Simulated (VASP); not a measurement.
Here is the system:

```xyz
63
Lattice="11.5674 0.0000 0.0000 0.0000 11.5674 0.0000 0.0000 0.0000 11.5674" Properties=species:S:1:pos:R:3 pbc="T T T"
Ge     5.7837     0.0000     0.0000
Ge     7.2296     1.4459     1.4459
Ge     8.6755     2.8918     0.0000
Ge    10.1215     4.3378     1.4459
Ge     8.6755     0.0000     2.8918
Ge    10.1215     1.4459     4.3378
Ge     0.0000     0.0000     0.0000
Ge     1.4459     1.4459     1.4459
Ge     2.8918     2.8918     0.0000
Ge     4.3378     4.3378     1.4459
Ge     5.7837     5.7837     0.0000
Ge     7.2296     7.2296     1.4459
Ge     8.6755     8.6755     0.0000
Ge    10.1215    10.1215     1.4459
Ge     2.8918     0.0000     2.8918
Ge     4.3378     1.4459     4.3378
Ge     5.7366     2.8864     2.8600
Ge     8.6885     5.7546     2.8562
Ge    10.1215     7.2296     4.3378
Ge     5.7837     0.0000     5.7837
Ge     7.2296     1.4459     7.2296
Ge     8.6726     2.8416     5.7395
Ge    10.1215     4.3378     7.2296
Ge     8.6755     0.0000     8.6755
Ge    10.1215     1.4459    10.1215
Ge     0.0000     5.7837     0.0000
Ge     1.4459     7.2296     1.4459
Ge     2.8918     8.6755     0.0000
Ge     4.3378    10.1215     1.4459
Ge     0.0000     2.8918     2.8918
Ge     1.4459     4.3378     4.3378
Ge     2.8918     5.7837     2.8918
Ge     4.3378     7.2296     4.3378
Ge     5.7837     8.6755     2.8918
Ge     7.2296    10.1215     4.3378
Ge     0.0000     0.0000     5.7837
Ge     1.4459     1.4459     7.2296
Ge     2.8918     2.8918     5.7837
Ge     4.3378     4.3378     7.2296
Ge     7.2296     7.2296     7.2296
Ge     8.6755     8.6755     5.7837
Ge    10.1215    10.1215     7.2296
Ge     2.8918     0.0000     8.6755
Ge     4.3378     1.4459    10.1215
Ge     5.7837     2.8918     8.6755
Ge     7.2296     4.3378    10.1215
Ge     8.6755     5.7837     8.6755
Ge    10.1215     7.2296    10.1215
Ge     0.0000     8.6755     2.8918
Ge     1.4459    10.1215     4.3378
Ge     0.0000     5.7837     5.7837
Ge     1.4459     7.2296     7.2296
Ge     2.8918     8.6755     5.7837
Ge     4.3378    10.1215     7.2296
Ge     0.0000     2.8918     8.6755
Ge     1.4459     4.3378    10.1215
Ge     2.8918     5.7837     8.6755
Ge     4.3378     7.2296    10.1215
Ge     5.7837     8.6755     8.6755
Ge     7.2296    10.1215    10.1215
Ge     0.0000     8.6755     8.6755
Ge     1.4459    10.1215    10.1215
O      5.7945     5.7808     5.7693
```

Calculation: PBE GGA, VASP's PBE PAW potentials (set 64) (plane waves; VASP 6.6.1). Settings: PREC = Normal, LREAL = Auto, ISYM = 0, EDIFF = 1E-5, 400 eV cut-off, 1×1×1 Γ-centred mesh, Gaussian smearing of 0.050 eV, potentials Ge O.

At this cut-off the stress carries a Pulay error, which pulls relaxed volumes low. The supercell is sampled at Γ alone, which is coarse: total energies, pressure and levels can be off, energies of defects by several tenths of an eV.

Question: The ions are relaxed. What does this cell relax into?

Answer: 
```xyz
63
Lattice="11.5674 0.0000 0.0000 0.0000 11.5674 0.0000 0.0000 0.0000 11.5674" Properties=species:S:1:pos:R:3 pbc="T T T"
Ge     5.7595    11.5569    11.5558
Ge     7.2484     1.4324     1.4316
Ge     8.6989     2.8689    11.5452
Ge    10.1315     4.3203     1.4357
Ge     8.6986    11.5457     2.8677
Ge    10.1309     1.4361     4.3194
Ge     0.0018    11.5613    11.5605
Ge     1.4854     1.4261     1.4249
Ge     2.9233     2.8827     0.0026
Ge     4.4057     4.3111     1.4883
Ge     5.7753     5.7900     0.0146
Ge     7.2535     7.1600     1.4883
Ge     8.6826     8.6415     0.0034
Ge    10.1395    10.0789     1.4265
Ge     2.9231     0.0036     2.8818
Ge     4.4055     1.4884     4.3104
Ge     5.9528     2.9586     2.9580
Ge     8.6012     5.6100     2.9623
Ge    10.0749     7.1594     4.3101
Ge     5.7756     0.0147     5.7893
Ge     7.2532     1.4887     7.1590
Ge     8.6010     2.9628     5.6095
Ge    10.0748     4.3108     7.1592
Ge     8.6827     0.0042     8.6410
Ge    10.1395     1.4271    10.0787
Ge     0.0092     5.8067    11.5571
Ge     1.5058     7.1814     1.4974
Ge     2.8752     8.6898     0.0384
Ge     4.3838    10.0605     1.4967
Ge     0.0218     2.8684     2.8681
Ge     1.4407     4.3190     4.3190
Ge     2.9765     5.7535     2.9989
Ge     4.4636     7.1047     4.5815
Ge     5.8129     8.5908     2.9973
Ge     7.2461    10.1273     4.3182
Ge     0.0089    11.5580     5.8062
Ge     1.5057     1.4984     7.1810
Ge     2.9771     2.9992     5.7534
Ge     4.4641     4.5821     7.1040
Ge     6.9849     7.1059     7.1049
Ge     8.5663     8.5909     5.7523
Ge    10.0684    10.0606     7.1812
Ge     2.8748     0.0388     8.6895
Ge     4.3834     1.4975    10.0592
Ge     5.8130     2.9980     8.5901
Ge     7.2454     4.3190    10.1272
Ge     8.5656     5.7528     8.5900
Ge    10.0679     7.1810    10.0596
Ge    11.5623     8.6415     2.8828
Ge     1.4676    10.0983     4.3354
Ge    11.5489     5.7889     5.7883
Ge     1.4211     7.2474     7.2469
Ge     2.8925     8.6724     5.8235
Ge     4.3156    10.1436     7.2483
Ge    11.5615     2.8834     8.6410
Ge     1.4681     4.3360    10.0973
Ge     2.8928     5.8242     8.6715
Ge     4.3161     7.2489    10.1428
Ge     5.7412     8.6741     8.6735
Ge     7.2307    10.0983    10.0977
Ge    11.5267     8.6893     8.6892
Ge     1.4496    10.1139    10.1139
O      5.4256     6.1471     6.1456
```

Question: How much energy does the relaxation gain?

Answer: The energy (σ→0) changes by -30.8 meV/atom, in 20 ionic steps.

| step | E(σ→0) (eV) | max force (eV/Å) | pressure (GPa) | volume (Å³) |
|---|---|---|---|---|
| 1 | -274.4384 | 2.137 | 0.93 | 1547.77 |
| 2 | -275.1274 | 1.855 | 0.83 | 1547.77 |
| 3 | -275.5895 | 1.060 | 0.74 | 1547.77 |
| 4 | -276.0423 | 0.481 | 0.65 | 1547.77 |
| 5 | -276.0999 | 0.638 | 0.63 | 1547.77 |
| 6 | -276.2267 | 0.270 | 0.59 | 1547.77 |
| 7 | -276.2454 | 0.256 | 0.58 | 1547.77 |
| 8 | -276.2852 | 0.231 | 0.56 | 1547.77 |
| 9 | -276.2962 | 0.208 | 0.55 | 1547.77 |
| 10 | -276.3213 | 0.115 | 0.54 | 1547.77 |
| 11 | -276.3310 | 0.151 | 0.52 | 1547.77 |
| 12 | -276.3490 | 0.087 | 0.49 | 1547.77 |
| 13 | -276.3522 | 0.108 | 0.48 | 1547.77 |
| 14 | -276.3652 | 0.064 | 0.47 | 1547.77 |
| 15 | -276.3682 | 0.096 | 0.45 | 1547.77 |
| 16 | -276.3753 | 0.065 | 0.43 | 1547.77 |
| 17 | -276.3753 | 0.068 | 0.43 | 1547.77 |
| 18 | -276.3779 | 0.037 | 0.41 | 1547.77 |
| 19 | -276.3779 | 0.034 | 0.41 | 1547.77 |
| 20 | -276.3792 | 0.019 | 0.40 | 1547.77 |

The cell is a supercell with a defect, built from Ge (diamond): O_Ge-vac_Ge. The run is not spin-polarised, so no state with unpaired spins was tried.
